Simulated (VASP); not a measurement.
# PdS2 in VASP: further runs

The runs below take PdS2 through single point, with PBE.

Program: VASP 6.6.1. These are calculated values, not measurements. Logs are shortened: lines on timing, memory, paths and dates and some standing lists are left out, and cuts for length are marked.

### 1 The cell of the first run

The cell holds a sheet with vacuum, 3 atoms: a = 3.908 Å, b = 3.820 Å, c = 30.000 Å, α = 90.00°, β = 90.00°, γ = 120.76°.

### 2 Single point, PBE

INCAR reads:

```
SYSTEM = PdS2
PREC     = Accurate       ! precision mode
ENCUT    = 520            ! plane-wave cutoff, eV
EDIFF    = 1E-6           ! SCF threshold, eV
ISMEAR   = 1              ! smearing method
SIGMA    = 0.2            ! smearing width, eV
LREAL    = .False.        ! projectors in reciprocal space
LASPH    = .True.         ! aspherical terms in the spheres
NELM     = 100            ! most SCF steps
ALGO     = Normal         ! electronic algorithm
ISIF     = 2              ! what is computed and relaxed
LWAVE    = .False.        ! write WAVECAR
LCHARG   = .False.        ! write CHGCAR
LDIPOL   = .True.       
IDIPOL   = 3            
DIPOL    = 0.5 0.5 0.333
GGA      = PE             ! functional
NBANDS   = 18             ! bands
```

KPOINTS reads:

```
Automatic mesh
0
Gamma
  12 12 1
  0 0 0
```

POSCAR reads:

```
PdS2
1.0
    3.9077347186      0.0000000000      0.0000000000
   -1.9538673593      3.2826716114      0.0000000000
    0.0000000000      0.0000000000     30.0000000000
Pd S
1 2
Direct
    0.3152052376      0.6304104751      0.3333333333
    0.6757307146      0.3514614291      0.3683864521
    0.6757307146      0.3514614291      0.2982802145
```

Potentials or basis: VASP PAW PBE potentials, release 64 (Pd, S).

On the command line:

```bash
> cat potpaw_PBE.64/Pd/POTCAR potpaw_PBE.64/S/POTCAR > POTCAR
> mpirun -np 1 vasp_std > vasp.out
```

OUTCAR:

```text
SYSTEM = PdS2
   PREC = Accurate
   ENCUT = 520
   EDIFF = 1E-6
   ISMEAR = 1
   LREAL = .False.
   LASPH = .True.
   NELM = 100
   ISIF = 2
   GGA = PE

 ion  position               nearest neighbor table
   1  0.315  0.630  0.333-   2 2.40   3 2.40   2 2.40   3 2.40   2 2.59   3 2.59
   2  0.676  0.351  0.368-   3 2.10   1 2.40   1 2.40   1 2.59
   3  0.676  0.351  0.298-   2 2.10   1 2.40   1 2.40   1 2.59

  Warning from LATTYP: Monoclinic adjustment (A1->A3, A2->A1, A3->A2)!
  LATTYP: Found a base centered orthorhombic cell.
 ALAT       =     3.9077347186
 B/A-ratio  =     1.6800892833
 C/A-ratio  =     7.6770820335

  Lattice vectors:

 A1 = (   1.9538673593,  -3.2826716114,   0.0000000000)
 A2 = (   1.9538673593,   3.2826716114,   0.0000000000)
 A3 = (   0.0000000000,   0.0000000000,  30.0000000000)

Analysis of symmetry for initial positions (statically):
=====================================================================
 Subroutine PRICEL returns:
 Original cell was already a primitive cell.

 Routine SETGRP: Setting up the symmetry group for a
 base centered orthorhombic supercell.

 Subroutine GETGRP returns: Found  4 space group operations
 (whereof  2 operations were pure point group operations)
 out of a pool of  8 trial point group operations.

The static configuration has the point symmetry C_1h.
 The point group associated with its full space group is C_2v.

Analysis of symmetry for dynamics (positions and initial velocities):
=====================================================================
 Subroutine PRICEL returns:
 Original cell was already a primitive cell.

 Routine SETGRP: Setting up the symmetry group for a
 base centered orthorhombic supercell.

 Subroutine GETGRP returns: Found  4 space group operations
 (whereof  2 operations were pure point group operations)
 out of a pool of  8 trial point group operations.

The dynamic configuration has the point symmetry C_1h.
 The point group associated with its full space group is C_2v.

 Subroutine INISYM returns: Found  4 space group operations
 (whereof  2 operations are pure point group operations),
 and found     1 'primitive' translations

----------------------------------------------------------------------------------------

                                     Primitive cell

  volume of cell :     384.8343

  direct lattice vectors                    reciprocal lattice vectors
[... 96 lines left out ...]
   ISYM   =      2    0-nonsym 1-usesym 2-fastsym
   POTIM  = 0.5000    time-step for ionic-motion
   TEBEG  =    0.0;   TEEND  =   0.0 temperature during run
   PSTRESS=    0.0 pullay stress
   NELECT =      22.0000    total number of electrons
   NUPDOWN=      -1.0000    fix difference up-down
   EMIN   =  10.00;   EMAX   =-10.00  energy-range for DOS
   EFERMI =   0.00;   METHOD = LEGACY
   ISMEAR =     1;   SIGMA  =   0.20  broadening in eV -4-tet -1-fermi 0-gaus
   EFERMI_NEDOS =   21; number of points for ismear=-14 and -15
   IALGO  =     38    algorithm
   IMIX   =      4    mixing-type and parameters
     AMIX     =   0.40;   BMIX     =  1.00
     AMIX_MAG =   1.60;   BMIX_MAG =  1.00
  volume/ion in A,a.u.               =     128.28       865.66
  Fermi-wavevector in a.u.,A,eV,Ry     =   0.630654  1.191763  5.411369  0.397724
  Thomas-Fermi vector in A             =   1.693361
   LORBIT       =      0    0 simple, 1 ext, 2 COOP (PROOUT), +10 PAW based schemes
   GGA     = PE    functional components
   LHFCALC =     F    Hartree Fock is set to
   AEXX    =    0.0000 exact exchange contribution
   IVDW    =     0    specifies the selected vdW correction
   LEPSILON=     F    determine dielectric tensor
   LRPA    =     F    only Hartree local field effects (RPA)
 non-spin polarized calculation
 Methfessel and Paxton  Order N= 1 SIGMA  =   0.20
  energy-cutoff  :      520.00
  volume of cell :      384.83
 maximum number of plane-waves:     10408
 NGX is ok and might be reduce to    30
   NGX = 15   NGY = 15   NGZ =111

 dipolmoment           0.000000      0.000000     -0.000006 electrons x Angstroem

 number of electron      22.0000002 magnetization

 dipolmoment           0.000000      0.000000      0.000002 electrons x Angstroem

 Free energy of the ion-electron system (eV)
  ---------------------------------------------------
  ext. energy  EPLUGINS =         0.00000000
  ---------------------------------------------------
  free energy    TOTEN  =       -13.27779682 eV

  energy without entropy =      -13.27807494  energy(sigma->0) =      -13.27788952

 E-fermi :  -2.5535     XC(G=0):  -1.9155

 val. band max:       -2.5824026161   @ k =   0.0833   0.0000   0.0000
 cond. band min:      -2.5343161442   @ k =  -0.2500   0.0833   0.0000
 fundamental gap:      0.0480864719
 Fermi energy:        -2.5534866566

 k-point     1 :       0.0000    0.0000    0.0000
  band No.  band energies     occupation
      1     -19.1388      2.00000
      2     -14.6749      2.00000
      3      -8.9768      2.00000
      4      -8.7337      2.00000
      5      -8.5318      2.00000
      6      -7.2604      2.00000
[... 481 lines left out ...]
      5      -7.7801      2.00000
      6      -7.4952      2.00000
[... 10 lines left out ...]
     17       4.3441      0.00000
     18       4.6186      0.00000

 [... further k-points ...]

------------------------ aborting loop because EDIFF is reached ----------------------------------------

 vacuum level on the upper side and lower side of the slab       (xc-potential included)        -0.007        -0.007

  FORCE on cell =-STRESS in cart. coord.  units (eV):
  Direction    XX          YY          ZZ          XY          YZ          ZX
  --------------------------------------------------------------------------------------
  -------------------------------------------------------------------------------------
  Total        1.1450324      1.0073949     -0.2747367      0.0000000      0.0000000      0.0000000
  in kB        4.7671038      4.1940784     -1.1438091      0.0000000      0.0000000      0.0000000
  external PRESSURE =       2.6057910 kB  Pullay stress =       0.0000000 kB

 VOLUME and BASIS-vectors are now :
 -----------------------------------------------------------------------------
  energy-cutoff  :      520.00
  volume of cell :      384.83
      direct lattice vectors                 reciprocal lattice vectors
     3.907734719  0.000000000  0.000000000     0.255902734  0.152314961  0.000000000
    -1.953867359  3.282671611  0.000000000     0.000000000  0.304629923  0.000000000
     0.000000000  0.000000000 30.000000000     0.000000000  0.000000000  0.033333333

 POSITION                                       TOTAL-FORCE (eV/Angst)
 -----------------------------------------------------------------------------------
      0.00000      2.06943     10.00000        -0.000000     -0.004918      0.000000
      1.95387      1.15373     11.05159         0.000000      0.002459     -0.119412
      1.95387      1.15373      8.94841         0.000000      0.002459      0.119412
 -----------------------------------------------------------------------------------
    total drift:                               -0.000003     -0.000344     -0.000001

  FREE ENERGIE OF THE ION-ELECTRON SYSTEM (eV)
  ---------------------------------------------------
  free  energy   TOTEN  =       -13.2777968155 eV

  energy  without entropy=      -13.2780749378  energy(sigma->0) =      -13.27788952

 vacuum level on the upper side and lower side of the slab         1.557         1.557
```

Wall time 7.3 min (1 thread of Intel Xeon Platinum 8259CL at 2.50GHz (Skylake/Cascade Lake), shared host); peak memory 0.63 GiB.

Results:

* Free energy: -13.2778 eV
* Largest force: 0.119 eV/Å
* Band gap on the k mesh: zero (band 11 reaches -2.42 eV, above the bottom of band 12 at -2.53 eV)

Forces in eV/Å, atoms in the order of the input:
```
Pd   0.000 -0.005  0.000
S    0.000  0.002 -0.119
S    0.000  0.002  0.119
```

### 3 Single point, PBE

This run uses another cell than the first one, of 130.92 Å³/atom, 1.021 times its volume.

INCAR reads:

```
PREC = Accurate
ENCUT = 520
EDIFF = 1E-7
ISMEAR = 1
SIGMA = 0.2
LREAL = F
LASPH = T
NELM = 80
ALGO = Normal
ISIF = 2
LWAVE = F
LCHARG = F
LDIPOL = T
IDIPOL = 3
DIPOL = 0.5 0.5 0.333
GGA = PE
NBANDS = 18
```

KPOINTS reads:

```
Automatic mesh
0
Gamma
  12 12 1
```

POSCAR reads:

```
PdS2
1.0
    3.9077347186      0.0000000000      0.0000000000
   -1.9538673593      3.3503555622      0.0000000000
    0.0000000000      0.0000000000     30.0000000000
Pd S
1 2
Direct
    0.3145333248      0.6290666497      0.3333333333
    0.6760666709      0.3521333418      0.3681909146
    0.6760666709      0.3521333418      0.2984757520
```

Potentials or basis: VASP PAW PBE potentials, release 64 (Pd, S).

On the command line:

```bash
> cat potpaw_PBE.64/Pd/POTCAR potpaw_PBE.64/S/POTCAR > POTCAR
> mpirun -np 1 vasp_std > vasp.out
```

OUTCAR:

```text
PREC = Accurate
   ENCUT = 520
   EDIFF = 1E-7
   ISMEAR = 1
   LREAL = F
   LASPH = T
   NELM = 80
   ISIF = 2
   GGA = PE

 ion  position               nearest neighbor table
   1  0.315  0.629  0.333-   3 2.40   2 2.40   3 2.40   2 2.40   3 2.64   2 2.64
   2  0.676  0.352  0.368-   3 2.09   1 2.40   1 2.40   1 2.64
   3  0.676  0.352  0.298-   2 2.09   1 2.40   1 2.40   1 2.64

  Warning from LATTYP: Monoclinic adjustment (A1->A3, A2->A1, A3->A2)!
  LATTYP: Found a base centered orthorhombic cell.
 ALAT       =     3.9077347186
 B/A-ratio  =     1.7147302995
 C/A-ratio  =     7.6770820335

  Lattice vectors:

 A1 = (   1.9538673593,  -3.3503555622,   0.0000000000)
 A2 = (   1.9538673593,   3.3503555622,   0.0000000000)
 A3 = (   0.0000000000,   0.0000000000,  30.0000000000)

Analysis of symmetry for initial positions (statically):
=====================================================================
 Subroutine PRICEL returns:
 Original cell was already a primitive cell.

 Routine SETGRP: Setting up the symmetry group for a
 base centered orthorhombic supercell.

 Subroutine GETGRP returns: Found  4 space group operations
 (whereof  2 operations were pure point group operations)
 out of a pool of  8 trial point group operations.

The static configuration has the point symmetry C_1h.
 The point group associated with its full space group is C_2v.

Analysis of symmetry for dynamics (positions and initial velocities):
=====================================================================
 Subroutine PRICEL returns:
 Original cell was already a primitive cell.

 Routine SETGRP: Setting up the symmetry group for a
 base centered orthorhombic supercell.

 Subroutine GETGRP returns: Found  4 space group operations
 (whereof  2 operations were pure point group operations)
 out of a pool of  8 trial point group operations.

The dynamic configuration has the point symmetry C_1h.
 The point group associated with its full space group is C_2v.

 Subroutine INISYM returns: Found  4 space group operations
 (whereof  2 operations are pure point group operations),
[... 126 lines left out ...]
   IVDW    =     0    specifies the selected vdW correction
   LEPSILON=     F    determine dielectric tensor
   LRPA    =     F    only Hartree local field effects (RPA)
 non-spin polarized calculation
 Methfessel and Paxton  Order N= 1 SIGMA  =   0.20
  energy-cutoff  :      520.00
  volume of cell :      392.77
 maximum number of plane-waves:     10624
 NGX is ok and might be reduce to    30
   NGX = 15   NGY = 15   NGZ =111

 dipolmoment           0.000000      0.000000     -0.000006 electrons x Angstroem

 number of electron      22.0000002 magnetization

 dipolmoment           0.000000      0.000000      0.000000 electrons x Angstroem

 Free energy of the ion-electron system (eV)
  ---------------------------------------------------
  ext. energy  EPLUGINS =         0.00000000
  ---------------------------------------------------
  free energy    TOTEN  =       -13.29318860 eV

  energy without entropy =      -13.29396001  energy(sigma->0) =      -13.29344574

 E-fermi :  -2.6424     XC(G=0):  -1.8831

 val. band max:       -2.7079569365   @ k =   0.0833  -0.0000   0.0000
 cond. band min:      -2.6079059477   @ k =  -0.3333   0.1667   0.0000
 fundamental gap:      0.1000509888
 Fermi energy:        -2.6423609603

 k-point     1 :       0.0000    0.0000    0.0000
  band No.  band energies     occupation
      1     -19.1779      2.00000
      2     -14.6558      2.00000
      3      -8.9827      2.00000
      4      -8.7338      2.00000
      5      -8.5248      2.00000
      6      -7.2729      2.00000
[... 481 lines left out ...]
      5      -7.8157      2.00000
      6      -7.4395      2.00000
[... 10 lines left out ...]
     17       4.2842      0.00000
     18       4.5046      0.00000

 [... further k-points ...]

------------------------ aborting loop because EDIFF is reached ----------------------------------------

 vacuum level on the upper side and lower side of the slab       (xc-potential included)        -0.007        -0.007

  FORCE on cell =-STRESS in cart. coord.  units (eV):
  Direction    XX          YY          ZZ          XY          YZ          ZX
  --------------------------------------------------------------------------------------
  -------------------------------------------------------------------------------------
  Total        0.8351817      0.3270014     -0.2838819      0.0000000      0.0000000      0.0000000
  in kB        3.4068602      1.3338991     -1.1580067      0.0000000      0.0000000      0.0000000
  external PRESSURE =       1.1942509 kB  Pullay stress =       0.0000000 kB

 VOLUME and BASIS-vectors are now :
 -----------------------------------------------------------------------------
  energy-cutoff  :      520.00
  volume of cell :      392.77
      direct lattice vectors                 reciprocal lattice vectors
     3.907734719  0.000000000  0.000000000     0.255902734  0.149237892  0.000000000
    -1.953867359  3.350355562  0.000000000     0.000000000  0.298475783  0.000000000
     0.000000000  0.000000000 30.000000000     0.000000000  0.000000000  0.033333333

 POSITION                                       TOTAL-FORCE (eV/Angst)
 -----------------------------------------------------------------------------------
     -0.00000      2.10760     10.00000         0.000000     -0.006987     -0.000000
      1.95387      1.17977     11.04573         0.000000      0.003494     -0.124390
      1.95387      1.17977      8.95427         0.000000      0.003494      0.124390
 -----------------------------------------------------------------------------------
    total drift:                                0.000000     -0.000269     -0.000021

  FREE ENERGIE OF THE ION-ELECTRON SYSTEM (eV)
  ---------------------------------------------------
  free  energy   TOTEN  =       -13.2931885997 eV

  energy  without entropy=      -13.2939600087  energy(sigma->0) =      -13.29344574

 vacuum level on the upper side and lower side of the slab         1.524         1.524
```

OSZICAR:

```text
N       E                     dE             d eps       ncg     rms          rms(c)
DAV:   1     0.175361837739E+03    0.17536E+03   -0.65869E+03  1548   0.834E+02
DAV:   2     0.855711257699E+01   -0.16680E+03   -0.15706E+03  2376   0.159E+02
DAV:   3    -0.130704103346E+02   -0.21628E+02   -0.21371E+02  2036   0.702E+01
[... 17 lines left out ...]
DAV:  21    -0.132931838234E+02   -0.23108E-05   -0.28380E-08  1798   0.759E-04    0.758E-04
DAV:  22    -0.132931864278E+02   -0.26044E-05   -0.49139E-08  1484   0.874E-04    0.252E-04
DAV:  23    -0.132931879124E+02   -0.14847E-05   -0.21240E-08  1524   0.866E-04    0.283E-04
DAV:  24    -0.132931881244E+02   -0.21199E-06   -0.27951E-09  1590   0.354E-04    0.205E-04
DAV:  25    -0.132931885459E+02   -0.42154E-06   -0.16741E-09  1368   0.205E-04    0.689E-05
DAV:  26    -0.132931885997E+02   -0.53793E-07    0.17357E-10  1748   0.732E-05
   1 F= -.13293189E+02 E0= -.13293446E+02  d E =0.771409E-03
```

stdout:

```text
POSCAR found type information on POSCAR PdS
 POSCAR found :  2 types and       3 ions
 scaLAPACK will be used
 LDA part: xc-table for (Slater+PW92), standard interpolation
 POSCAR, INCAR and KPOINTS ok, starting setup
 FFT: planning ... GRIDC
 FFT: planning ... GRID_SOFT
 FFT: planning ... GRID
 WAVECAR not read
 entering main loop
```

Run time: 8.8 min. Hardware: 1 thread of Intel Xeon Platinum 8259CL at 2.50GHz (Skylake/Cascade Lake), shared host; peak memory 0.66 GiB.

What came out:

| Quantity | Value |
| --- | --- |
| Free energy | -13.2932 eV |
| Largest force | 0.124 eV/Å |
| Band gap on the k mesh | zero (band 11 reaches -2.55 eV, above the bottom of band 12 at -2.61 eV) |

Forces on the atoms (eV/Å):
```
Pd   0.000 -0.007  0.000
S    0.000  0.003 -0.124
S    0.000  0.003  0.124
```

Levels at points of the mesh, in eV from the Fermi level:
```csv
k point,band 8,band 9,band 10,band 11,band 12,band 13,band 14,band 15
"(0.00, 0.00, 0.00)",-1.99,-0.46,-0.32,0.10,0.64,1.10,1.79,3.83
"(0.50, 0.00, 0.00)",-2.98,-2.60,-2.10,-1.61,0.59,2.40,4.03,5.63
"(0.00, 0.50, 0.00)",-2.64,-2.18,-1.66,-1.45,1.14,2.14,3.77,5.55
```

(Part 1 of 2 ends here.)
